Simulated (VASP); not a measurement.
# Rb₁₂H: harmonic vibrations of an adsorbate, by atoms left free

Rb₁₂H, slab, 13 atoms in the cell. PBE, harmonic vibrations; PAW potentials Rb_sv, H (PBE set).

| Atoms left free | Zero-point energy (eV) | Vibrational entropy at 298 K (meV/K) | Displaced cells | Ionic steps, all stages | Electronic steps, all stages | Time (s) |
|---|---|---|---|---|---|---|
| the adsorbate | 0.090 | 0.096 | 6 | 51 | 663 | 1475 |
| the adsorbate and the three nearest surface atoms | 0.108 | 2.348 | 24 | 69 | 811 | 1864 |
| the adsorbate and four metal atoms around it | 0.114 | 3.120 | 30 | 75 | 868 | 1994 |

Limits: the slab is thin and the surface cell small, so the value carries both errors; the zero-point energy and the entropy count all atoms left free, so they grow with their number.

## Input of the first row

INCAR.step1:
```
ALGO = Normal
EDIFF = 1E-7
EDIFFG = -0.01
ENCUT = 250
IBRION = 2
ISIF = 2
ISMEAR = 1
KPAR = 2
LASPH = T
LCHARG = F
LREAL = F
LWAVE = F
NELM = 100
NSW = 100
POTIM = 0.5
PREC = Accurate
SIGMA = 0.1
```

INCAR.step2:
```
ALGO = Normal
EDIFF = 1E-7
ENCUT = 250
IBRION = 5
ISMEAR = 1
KPAR = 2
LASPH = T
LCHARG = F
LREAL = F
LWAVE = F
NELM = 100
NFREE = 2
NSW = 1
POTIM = 0.015
PREC = Accurate
SIGMA = 0.1
```

KPOINTS:
```
k-points
0
Gamma
  2 2 1
```

POSCAR.step1:
```
Rb12H
1.0
   11.2100000000      0.0000000000      0.0000000000
    5.6050000000      7.9266670171      0.0000000000
    0.0000000000      0.0000000000     23.0966670171
Rb H
12 1
Selective dynamics
Direct
    0.0000000000      0.0000000000      0.2597777418  F F F
    0.5000000000      0.0000000000      0.2597777418  F F F
    0.0000000000      0.5000000000      0.2597777418  F F F
    0.5000000000      0.5000000000      0.2597777418  F F F
   -0.2500000000      0.5000000000      0.4313753799  T T T
    0.2500000000      0.5000000000      0.4313753799  T T T
   -0.2500000000      1.0000000000      0.4313753799  T T T
    0.2500000000      1.0000000000      0.4313753799  T T T
    0.0000000000      0.0000000000      0.6029730180  T T T
    0.5000000000      0.0000000000      0.6029730180  T T T
    0.0000000000      0.5000000000      0.6029730180  T T T
    0.5000000000      0.5000000000      0.6029730180  T T T
    0.1875000000      0.1250000000      0.6246211631  T T T
```

POSCAR.step2:
```
Rb12H
1.0
   11.2100000000      0.0000000000      0.0000000000
    5.6050000000      7.9266670171      0.0000000000
    0.0000000000      0.0000000000     23.0966670171
Rb H
12 1
Selective dynamics
Direct
    0.0000000000      0.0000000000      0.2597777418  F F F
    0.5000000000      0.0000000000      0.2597777418  F F F
    0.0000000000      0.5000000000      0.2597777418  F F F
    0.5000000000      0.5000000000      0.2597777418  F F F
    0.7059325166      0.5556631551      0.4357184979  F F F
    0.2384043283      0.5556631551      0.4357184979  F F F
    0.7311561173      0.0376877655      0.4417621883  F F F
    0.2118712763      0.0762574475      0.4514929790  F F F
    0.0620652949      0.9485018111      0.6080627074  F F F
    0.4894328941      0.9485018111      0.6080627074  F F F
    0.0221092276      0.4557815448      0.6024124524  F F F
    0.5468257763      0.4063484473      0.6245695202  F F F
    0.1946198164      0.1107603673      0.5784419796  T T T
```

Commands (each step's output is kept before the next begins):
```
cat potpaw_PBE.64/Rb_sv/POTCAR potpaw_PBE.64/H/POTCAR > POTCAR
cp INCAR.step1 INCAR
cp POSCAR.step1 POSCAR
mpirun -np 8 vasp_std > vasp.out
# POSCAR: the relaxed cell, only the named atoms free
cp INCAR.step2 INCAR
cp POSCAR.step2 POSCAR
mpirun -np 8 vasp_std > vasp.out
```

VASP 6.6.1 took 1475 s on 8 cores (AMD EPYC 7R13 (Zen 3)), a shared host.
